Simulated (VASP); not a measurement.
Computed with PBEsol GGA, VASP's PBE PAW potentials (set 64) (plane waves; VASP 6.6.1).

A VASP calculation is set up with these files.

### INCAR
```
SYSTEM=AlN
PREC=Accurate; ENCUT=600; LREAL=.False.
LASPH=.True.
EDIFF=1E-7; NELM=100; ALGO=Normal
ISMEAR=0; SIGMA=0.05
GGA=PS
IBRION=2; NSW=40; ISIF=3
EDIFFG=-0.01; PSTRESS=200
LWAVE=.False.; LCHARG=.False.
```

**POSCAR**
```
AlN
1
    1.5172761075    -2.6279992997     0.0000000000
    1.5172761075     2.6279992997    -0.0000000000
    0.0000000000     0.0000000000     4.8199677011
Al N
2 2
Direct
  0.6666670000   0.3333330000   0.4988496963
  0.3333330000   0.6666670000   0.9988496963
  0.6666670000   0.3333330000   0.8831503037
  0.3333330000   0.6666670000   0.3831503037
```

**KPOINTS**
```
kpoints
0
gamma
  8 8 4
```

POTCAR, in this order: Al N (PBE.64 set). Program: vasp_std.

Problem. Estimate the energy per atom (σ→0), without the PV term.

Solution. 
```json
{
 "energy per atom (σ→0)": "-7.779 eV/atom"
}
```

**OSZICAR**
```
...
DAV:   8    -0.311178965524E+02    0.32093E-01   -0.72876E-02   808   0.292E+00    0.415E-01
DAV:   9    -0.311138404588E+02    0.40561E-02   -0.15759E-02   928   0.974E-01    0.232E-01
DAV:  10    -0.311141069359E+02   -0.26648E-03   -0.11025E-03   832   0.281E-01    0.146E-01
DAV:  11    -0.311140356493E+02    0.71287E-04   -0.18755E-04   840   0.117E-01    0.252E-02
DAV:  12    -0.311140357221E+02   -0.72789E-07   -0.31839E-06   860   0.202E-02    0.546E-03
DAV:  13    -0.311140353861E+02    0.33599E-06   -0.30692E-06   860   0.146E-02    0.305E-03
DAV:  14    -0.311140354157E+02   -0.29586E-07   -0.12117E-07   436   0.319E-03
   1 F= -.26315780E+02 E0= -.26315780E+02  d E =-.263158E+02
```

The compound is AlN in the wurtzite structure. It was relaxed first under an external pressure of 20 GPa. With PSTRESS set, F and E0 on the last line of the OSZICAR include the PV term, so they are enthalpies.
